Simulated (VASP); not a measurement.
Input for VASP

### INCAR
```
# general
SYSTEM = NaF
PREC   = Accurate
ENCUT  = 600   # plane-wave cut-off (eV)
LREAL  = .FALSE.
LASPH  = .TRUE.   # aspherical one-centre terms

# electronic loop
EDIFF  = 1E-7   # SCF stop (eV)
NELM   = 100   # most electronic steps
ALGO   = Normal   # blocked Davidson

# smearing
ISMEAR = 0
SIGMA  = 0.05   # width (eV)

# functional
GGA    = PE   # PBE

# ions
ISIF   = 2   # forces and stress, cell fixed

# output
LWAVE  = .FALSE.
LCHARG = .FALSE.
```

**KPOINTS**
```
Automatic mesh
0
Gamma
10 10 10
0 0 0
```

POSCAR:
```
NaF
4.6920980
  0.0000000000   0.5000000131   0.5000000131
  0.5000000131   0.0000000000   0.5000000131
  0.5000000131   0.5000000131   0.0000000000
Na F
1 1
Cartesian
  0.0426248556   0.0000000000   0.0000000000
  0.5000000131   0.5000000131   0.5000000131
```

POTCAR, in this order: Na_pv F (PBE.64 set). Program: vasp_std.

### Question
Translate this PBE calculation to the unnamed code.

### Answer
One equivalent input (not run):
Unnamed-code input:
```yaml
crystal:
  lattice:
    - [0.0000000, 2.3460491, 2.3460491]
    - [2.3460491, 0.0000000, 2.3460491]
    - [2.3460491, 2.3460491, 0.0000000]
  atoms:
    - { symbol: Na, position: [-0.0426249, 0.0426249, 0.0426249] }
    - { symbol: F, position: [0.5000000, 0.5000000, 0.5000000] }
kpoints:
  mp_grid: { grid: [10, 10, 10] }
hamiltonian:
  xc: pbe
  pseudopotentials: { kind: paw }
scf:
  occupations: { method: gaussian, width: 0.05 }
  max_iter: 100
output: { forces: true, stress: true, eigenvalues: true }
```
What does not carry over: each code has its own PAW files, so the cut-off isn't converted (ENCUT is set for VASP's; basis.ecutwfc is left out, and the unnamed code then takes the one that its files recommend); the unnamed code stops its SCF on the density residual and VASP on the energy change (EDIFF).

The compound is NaF in the rock salt structure. This cell was strained or had an atom moved on purpose.
